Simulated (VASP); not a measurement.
These are PBE GGA with spin-orbit coupling, VASP's PBE PAW potentials (set 64) (plane waves; VASP) values and carry that method's errors.

VASP input:

### INCAR
```
# general
SYSTEM      =  PtSe2
PREC        =  Accurate
ENCUT       =  400   # plane-wave cut-off (eV)
LREAL       =  .FALSE.   # projection in real space or not
LASPH       =  .TRUE.

# electronic loop
EDIFF       =  1E-6   # SCF stop (eV)
NELM        =  100   # most electronic steps
ALGO        =  Normal   # blocked Davidson
LMAXMIX     =  6   # l cut-off of mixed one-centre charges

# smearing
ISMEAR      =  0   # Gaussian
SIGMA       =  0.05

# functional
GGA         =  PE
GGA_COMPAT  =  .FALSE.

# spin
MAGMOM      =  9*0
LSORBIT     =  .TRUE.

# ions
ISIF        =  2

# output
LWAVE       =  .FALSE.
LCHARG      =  .FALSE.
```

**POSCAR**
```
PtSe2
1
    1.9023000000    -3.2948800000     0.0000000000
    1.9023000000     3.2948800000     0.0000000000
    0.0000000000     0.0000000000     5.1816000000
Pt Se
1 2
Direct
  0.0000000000   0.0000000000   0.0000000000
  0.3333330000   0.6666670000   0.2550000000
  0.6666670000   0.3333330000   0.7450000000
```

KPOINTS:
```
Automatic mesh
0
Gamma
5 5 4
0 0 0
```

POTCAR, in this order: Pt Se (PBE.64 set). Program: vasp_ncl.

Output

File OSZICAR:
```
       N       E                     dE             d eps       ncg     rms          rms(c)
DAV:   1     0.104512512138E+03    0.10451E+03   -0.84782E+03  1020   0.104E+03
DAV:   2    -0.920257029048E+01   -0.11372E+03   -0.10909E+03  1262   0.224E+02
DAV:   3    -0.153807578544E+02   -0.61782E+01   -0.60319E+01  1206   0.514E+01
DAV:   4    -0.154680945854E+02   -0.87337E-01   -0.87214E-01  1166   0.668E+00
DAV:   5    -0.154693858060E+02   -0.12912E-02   -0.12910E-02  1206   0.771E-01    0.125E+01
DAV:   6    -0.149173353366E+02    0.55205E+00   -0.52518E+00  1038   0.238E+01    0.838E+00
DAV:   7    -0.146691751130E+02    0.24816E+00   -0.10608E+00  1056   0.114E+01    0.410E+00
DAV:   8    -0.146599382130E+02    0.92369E-02   -0.10865E-01  1080   0.207E+00    0.158E+00
DAV:   9    -0.146527963676E+02    0.71418E-02   -0.13407E-02  1134   0.131E+00    0.397E-01
DAV:  10    -0.146525343771E+02    0.26199E-03   -0.37433E-03  1104   0.488E-01    0.143E-01
DAV:  11    -0.146526090560E+02   -0.74679E-04   -0.57099E-04  1092   0.192E-01    0.399E-02
DAV:  12    -0.146526118938E+02   -0.28377E-05   -0.19066E-05  1182   0.478E-02    0.172E-02
DAV:  13    -0.146526149416E+02   -0.30478E-05   -0.38909E-06  1080   0.138E-02    0.927E-03
DAV:  14    -0.146526160219E+02   -0.10803E-05   -0.21866E-06  1074   0.108E-02    0.281E-03
DAV:  15    -0.146526161708E+02   -0.14890E-06   -0.34331E-07   606   0.478E-03
   1 F= -.14652616E+02 E0= -.14652086E+02  d E =-.106003E-02  mag=    -0.0000     0.0000     0.0000
```

**OUTCAR**
```
------------------------ aborting loop because EDIFF is reached ----------------------------------------
  FORCE on cell =-STRESS in cart. coord.  units (eV):
  Direction    XX          YY          ZZ          XY          YZ          ZX
  --------------------------------------------------------------------------------------
  Total       -0.8888529     -0.8888528     -0.7911294      0.0000000     -0.0000000      0.0000000
  in kB      -21.9244145    -21.9244111    -19.5139689      0.0000000     -0.0000000      0.0000000
  external PRESSURE =     -21.1209315 kB  Pullay stress =       0.0000000 kB
  volume of cell :       64.95
      direct lattice vectors                 reciprocal lattice vectors
     1.902300000 -3.294880000  0.000000000     0.262839720 -0.151750595  0.000000000
     1.902300000  3.294880000  0.000000000     0.262839720  0.151750595  0.000000000
     0.000000000  0.000000000  5.181600000     0.000000000  0.000000000  0.192990582
 POSITION                                       TOTAL-FORCE (eV/Angst)
 -----------------------------------------------------------------------------------
      0.00000      0.00000      0.00000         0.000000      0.000000      0.000000
      1.90230      1.09830      1.32131        -0.000000      0.000000     -0.482488
      1.90230     -1.09830      3.86029        -0.000000     -0.000000      0.482488
 -----------------------------------------------------------------------------------
    total drift:                               -0.000000      0.000000      0.000000
  FREE ENERGIE OF THE ION-ELECTRON SYSTEM (eV)
  ---------------------------------------------------
  free  energy   TOTEN  =       -14.6526161708 eV

  energy  without entropy=      -14.6515561378  energy(sigma->0) =      -14.65208615

 Ion:    1  E_soc:     -0.7413159

 Ion:    2  E_soc:     -0.0303945

 Ion:    3  E_soc:     -0.0303945
```
(Selected blocks of OUTCAR.)

### OUTCAR
```
 val. band max:        5.6548041087   @ k =   0.0000   0.2000   0.2500

 cond. band min:       5.8702171661   @ k =   0.4000   0.2000   0.0000


 Fermi energy:         5.8360136662

 k-point     1 :       0.0000    0.0000    0.0000
  band No.  band energies     occupation
      1      -9.4233      1.00000
      2      -9.4233      1.00000
      3      -7.0261      1.00000
      4      -7.0261      1.00000
      5      -1.0253      1.00000
      6      -1.0253      1.00000
      7      -0.4493      1.00000
      8      -0.4493      1.00000
      9      -0.1358      1.00000
     10      -0.1358      1.00000
     11       1.8189      1.00000
     12       1.8189      1.00000
     13       2.1093      1.00000
     14       2.1093      1.00000
     15       3.3333      1.00000
     16       3.3333      1.00000
     17       4.4055      1.00000
     18       4.4055      1.00000
     19       4.9098      1.00000
     20       4.9098      1.00000
     21       6.1047      0.00000
     22       6.1047      0.00000
     23       6.8666      0.00000
     24       6.8666      0.00000
     25       6.9540      0.00000
     26       6.9540      0.00000
     27       9.3490      0.00000
     28       9.3490      0.00000
     29       9.3644      0.00000
     30       9.3644      0.00000

 k-point     2 :       0.2000    0.0000    0.0000
  band No.  band energies     occupation
      1      -9.0446      1.00000
      2      -9.0446      1.00000
      3      -7.1591      1.00000
      4      -7.1591      1.00000
      5      -0.5750      1.00000
      6      -0.5750      1.00000
      7      -0.1998      1.00000
      8      -0.1998      1.00000
      9       0.1123      1.00000
     10       0.1123      1.00000
     11       1.2243      1.00000
     12       1.2243      1.00000
     13       1.8274      1.00000
     14       1.8274      1.00000
     15       2.5831      1.00000
     16       2.5831      1.00000
     17       3.7942      1.00000
     18       3.7942      1.00000
...
```

The compound is PtSe2 in the 1T layered structure. It is metallic in this run: bands 21 and 22 are empty at Γ but filled at other k-points, so the printed "val. band max" and "cond. band min" don't bound a band gap. The cell was not relaxed at this level. The k-mesh is coarse (spacing up to 0.38 per Å, 2π included), so the numbers may not be converged in it.
